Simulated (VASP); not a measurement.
Given:

```xyz
3
Lattice="1.9021 -3.2945 0.0000 1.9021 3.2945 0.0000 0.0000 0.0000 6.6444" Properties=species:S:1:pos:R:3 pbc="T T T"
Zr     0.0000     0.0000     0.0000
Se     1.9021     1.0982     1.5802
Se     1.9021    -1.0982     5.0642
```

Method: PBE GGA, VASP's PBE PAW potentials (set 64) (plane waves; VASP). Settings: 480 eV cut-off, 10×10×6 Γ-centred mesh, Gaussian smearing of 0.050 eV, potentials Zr_sv Se.

Without a dispersion term in the relaxation, distances and binding between the weakly bound layers, chains or molecules are unreliable, and so is what depends on them.

Each row applies one change to this cell, which was relaxed at other settings and keeps the small stress of the first row; at a fixed cut-off the stress holds a Pulay part, so it need not integrate to ΔE exactly. Stress is in GPa, positive when the cell is compressed.

```json
[
 {"change": "none", "ΔE (meV/atom)": "0.0", "σxx": "-0.07", "σyy": "-0.07", "σzz": "0.25", "largest shear component, with its sign (GPa)": "0.00"},
 {"change": "shear strain γ_xy = +1.5 % with the ions relaxed", "ΔE (meV/atom)": "0.7", "σxx": "-0.11", "σyy": "-0.10", "σzz": "0.17", "largest shear component, with its sign (GPa)": "-0.58"},
 {"change": "shear strain γ_xy = -1.5 % with the ions relaxed", "ΔE (meV/atom)": "0.7", "σxx": "-0.11", "σyy": "-0.10", "σzz": "0.17", "largest shear component, with its sign (GPa)": "0.58"},
 {"change": "shear strain γ_xy = +2.0 % with the ions relaxed", "ΔE (meV/atom)": "1.3", "σxx": "-0.12", "σyy": "-0.09", "σzz": "0.16", "largest shear component, with its sign (GPa)": "-0.77"},
 {"change": "shear strain γ_xy = -2.0 % with the ions relaxed", "ΔE (meV/atom)": "1.3", "σxx": "-0.12", "σyy": "-0.09", "σzz": "0.16", "largest shear component, with its sign (GPa)": "0.77"},
 {"change": "shear strain γ_xy = +2.5 % with the ions relaxed", "ΔE (meV/atom)": "2.1", "σxx": "-0.12", "σyy": "-0.07", "σzz": "0.15", "largest shear component, with its sign (GPa)": "-0.96"},
 {"change": "shear strain γ_xy = -2.5 % with the ions relaxed", "ΔE (meV/atom)": "2.1", "σxx": "-0.12", "σyy": "-0.07", "σzz": "0.15", "largest shear component, with its sign (GPa)": "0.96"},
 {"change": "shear strain γ_xy = +3.0 % with the ions relaxed", "ΔE (meV/atom)": "3.0", "σxx": "-0.11", "σyy": "-0.04", "σzz": "0.17", "largest shear component, with its sign (GPa)": "-1.15"},
 {"change": "shear strain γ_xy = -3.0 % with the ions relaxed", "ΔE (meV/atom)": "3.0", "σxx": "-0.11", "σyy": "-0.04", "σzz": "0.17", "largest shear component, with its sign (GPa)": "1.15"}
]
```

Failed runs are left out, and for metals the shear rows, which the mesh's noise covers.

The compound is ZrSe2 in the 1T layered structure.
